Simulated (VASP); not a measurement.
Output of a VASP run:

OSZICAR:
```
       N       E                     dE             d eps       ncg     rms          rms(c)
DAV:   1     0.269271877698E+03    0.26927E+03   -0.16788E+04  3640   0.111E+03
DAV:   2    -0.650879500237E+01   -0.27578E+03   -0.26558E+03  3230   0.334E+02
DAV:   3    -0.208278934271E+02   -0.14319E+02   -0.13933E+02  3744   0.831E+01
DAV:   4    -0.211379055230E+02   -0.31001E+00   -0.30909E+00  3502   0.117E+01
DAV:   5    -0.211438409088E+02   -0.59354E-02   -0.59345E-02  3624   0.195E+00    0.133E+01
DAV:   6    -0.226090873829E+02   -0.14652E+01   -0.27405E+01  3350   0.526E+01    0.183E+01
DAV:   7    -0.223636857691E+02    0.24540E+00   -0.37520E+00  3304   0.212E+01    0.713E+00
DAV:   8    -0.223865216537E+02   -0.22836E-01   -0.40655E-01  3712   0.565E+00    0.386E+00
DAV:   9    -0.223810353400E+02    0.54863E-02   -0.80161E-02  3424   0.233E+00    0.121E+00
DAV:  10    -0.223908106212E+02   -0.97753E-02   -0.27317E-02  3536   0.174E+00    0.289E-01
DAV:  11    -0.223922241611E+02   -0.14135E-02   -0.30415E-03  3466   0.529E-01    0.150E-01
DAV:  12    -0.223923419233E+02   -0.11776E-03   -0.22998E-04  3616   0.148E-01    0.802E-02
DAV:  13    -0.223923960431E+02   -0.54120E-04   -0.88056E-05  3640   0.656E-02    0.309E-02
DAV:  14    -0.223924039216E+02   -0.78785E-05   -0.12751E-05  3366   0.301E-02    0.143E-02
DAV:  15    -0.223924041428E+02   -0.22123E-06   -0.16426E-06  2338   0.100E-02
   1 F= -.22392404E+02 E0= -.22392830E+02  d E =0.127681E-02  mag=     8.1380
```

OUTCAR:
```
------------------------ aborting loop because EDIFF is reached ----------------------------------------
  FORCE on cell =-STRESS in cart. coord.  units (eV):
  Direction    XX          YY          ZZ          XY          YZ          ZX
  --------------------------------------------------------------------------------------
  Total        1.5914853      1.5914857      2.6737504     -0.0000000      0.0000000     -0.0000000
  in kB       28.0933395     28.0933454     47.1977808     -0.0000000      0.0000000     -0.0000000
  external PRESSURE =      34.4614886 kB  Pullay stress =       0.0000000 kB
  volume of cell :       90.76
      direct lattice vectors                 reciprocal lattice vectors
     2.106300000 -3.648219000  0.000000000     0.237383089 -0.137053176  0.000000000
     2.106300000  3.648219000  0.000000000     0.237383089  0.137053176  0.000000000
     0.000000000  0.000000000  5.905800000     0.000000000  0.000000000  0.169325070
 POSITION                                       TOTAL-FORCE (eV/Angst)
 -----------------------------------------------------------------------------------
      0.00000      0.00000      2.95290         0.000000      0.000000      0.000000
      0.00000      0.00000      0.00000         0.000000     -0.000000      0.000000
      2.10630      1.21608      1.47645        -0.000000     -0.000000      0.000000
      2.10630     -1.21608      4.42935         0.000000      0.000000      0.000000
 -----------------------------------------------------------------------------------
    total drift:                                0.000000      0.000000      0.000000
  FREE ENERGIE OF THE ION-ELECTRON SYSTEM (eV)
  ---------------------------------------------------
  free  energy   TOTEN  =       -22.3924041428 eV

  energy  without entropy=      -22.3936809551  energy(sigma->0) =      -22.39282975

 total charge

# of ion       s       p       d       tot
------------------------------------------
    1        0.279   6.216   4.913  11.408
    2        0.279   6.216   4.913  11.408
    3        1.156   1.301   0.029   2.486
    4        1.156   1.301   0.029   2.486
--------------------------------------------------
tot          2.869  15.034   9.885  27.787

 magnetization (x)

# of ion       s       p       d       tot
------------------------------------------
    1        0.047   0.032   4.179   4.258
    2        0.047   0.032   4.179   4.258
    3        0.018  -0.225   0.004  -0.203
    4        0.018  -0.225   0.004  -0.203
--------------------------------------------------
tot          0.129  -0.387   8.367   8.109
```
(Selected blocks of OUTCAR.)

### POSCAR
```
MnSb
1
    2.1063000000    -3.6482190000     0.0000000000
    2.1063000000     3.6482190000     0.0000000000
    0.0000000000     0.0000000000     5.9058000000
Mn Sb
2 2
Direct
  0.0000000000   0.0000000000   0.5000000000
  0.0000000000   0.0000000000   0.0000000000
  0.3333330000   0.6666670000   0.2500000000
  0.6666670000   0.3333330000   0.7500000000
```

Reconstruct the remaining input files.

One answer among several that fit: the input of the run itself, PBE GGA + U (Dudarev), plane waves, VASP's PBE PAW potentials (set 64).

**KPOINTS**
```
Automatic mesh
0
G
  8 8 5
0 0 0
```

INCAR:
```
SYSTEM = MnSb
PREC = Accurate
ENCUT = 400
EDIFF = 1E-6
NELM = 100
ALGO = Normal
LREAL = .FALSE.
LASPH = .TRUE.
ISMEAR = 1
SIGMA = 0.1
GGA = PE
LMAXMIX = 4
ISPIN = 2
MAGMOM = 3.6 3.6 0.0 0.0
LORBIT = 10
LWAVE = .FALSE.
LCHARG = .FALSE.
ISIF = 2
LDAU = .TRUE.
LDAUTYPE = 2
LDAUL = 2 -1
LDAUU = 4.0 0
LDAUJ = 0 0
LDAUPRINT = 1
```

POTCAR, in this order: Mn_pv Sb (PBE.64 set). Program: vasp_std.

The moments were started parallel, and other spin orders were not tried in this run.

The compound is MnSb in the NiAs type structure. The cell was not relaxed at this level. The run is one of a series of settings (LDAU = .TRUE., LDAUJ = 0 0, LDAUL = 2 -1, LDAUTYPE = 2, LDAUU = 4.0 0 against the base run), some of them coarse on purpose.
